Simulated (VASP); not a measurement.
VASP runs on MnAs (NiAs type) share one base input (PBE GGA, plane waves, VASP's PBE PAW potentials (set 64)) and change the settings named in each case.

### KPOINTS
```
Regular mesh
0
gamma
 9 9 5
0 0 0
```

File POSCAR:
```
MnAs
3.720
  0.5000000000  -0.8660252688   0.0000000000
  0.5000000000   0.8660252688   0.0000000000
  0.0000000000   0.0000000000   1.5322580645
Mn As
2 2
Cartesian
  0.0000000000   0.0000000000   0.7661290323
  0.0000000000   0.0000000000   0.0000000000
  0.5000000000   0.2886756670   0.3830645161
  0.5000000000  -0.2886756670   1.1491935484
```

**INCAR**
```
ISIF = 2
MAGMOM = 3.6 3.6 0.0 0.0
EDIFF = 1E-6   ! SCF stop (eV)
SYSTEM = MnAs
ENCUT = 400
LORBIT = 10
LMAXMIX = 4
NELM = 100
PREC = Accurate
SIGMA = 0.1   ! width (eV)
LWAVE = F
LASPH = T   ! aspherical one-centre terms
ISMEAR = 1   ! Methfessel-Paxton
ISPIN = 2
LREAL = F   ! projection in real space or not
GGA = PE
ALGO = Normal   ! blocked Davidson
LCHARG = F
```

POTCAR, in this order: Mn_pv As (PBE.64 set). Program: vasp_std.

```json
[
 {"change": "base run", "E(σ→0) (eV/atom)": "-7.0520", "pressure (GPa)": "-4.58", "moment (μB)": "6.27", "−TS (eV)": "0.0006", "irreducible k-points": "36"},
 {"change": "KPOINTS 2×2×1 Γ-centred mesh", "E(σ→0) (eV/atom)": "-7.1200", "pressure (GPa)": "-6.27", "moment (μB)": "6.50", "−TS (eV)": "0.0030", "irreducible k-points": "2"},
 {"change": "KPOINTS 3×3×2 Γ-centred mesh", "E(σ→0) (eV/atom)": "-7.0314", "pressure (GPa)": "-6.16", "moment (μB)": "6.02", "−TS (eV)": "-0.0006", "irreducible k-points": "6"},
 {"change": "KPOINTS 5×5×3 Γ-centred mesh", "E(σ→0) (eV/atom)": "-7.0461", "pressure (GPa)": "-3.45", "moment (μB)": "6.56", "−TS (eV)": "-0.0033", "irreducible k-points": "10"},
 {"change": "KPOINTS 6×6×3 Γ-centred mesh", "E(σ→0) (eV/atom)": "-7.0381", "pressure (GPa)": "-4.08", "moment (μB)": "6.33", "−TS (eV)": "-0.0011", "irreducible k-points": "14"},
 {"change": "KPOINTS 7×7×4 Γ-centred mesh", "E(σ→0) (eV/atom)": "-7.0552", "pressure (GPa)": "-4.07", "moment (μB)": "6.35", "−TS (eV)": "0.0029", "irreducible k-points": "24"},
 {"change": "KPOINTS 10×10×6 Γ-centred mesh", "E(σ→0) (eV/atom)": "-7.0514", "pressure (GPa)": "-4.22", "moment (μB)": "6.33", "−TS (eV)": "-0.0022", "irreducible k-points": "56"},
 {"change": "KPOINTS 11×11×6 Γ-centred mesh", "E(σ→0) (eV/atom)": "-7.0516", "pressure (GPa)": "-3.95", "moment (μB)": "6.38", "−TS (eV)": "-0.0007", "irreducible k-points": "64"}
]
```
 The moments were started parallel, and other spin orders were not tried in this run.

The compound is MnAs in the NiAs type structure. The cell was not relaxed at this level.
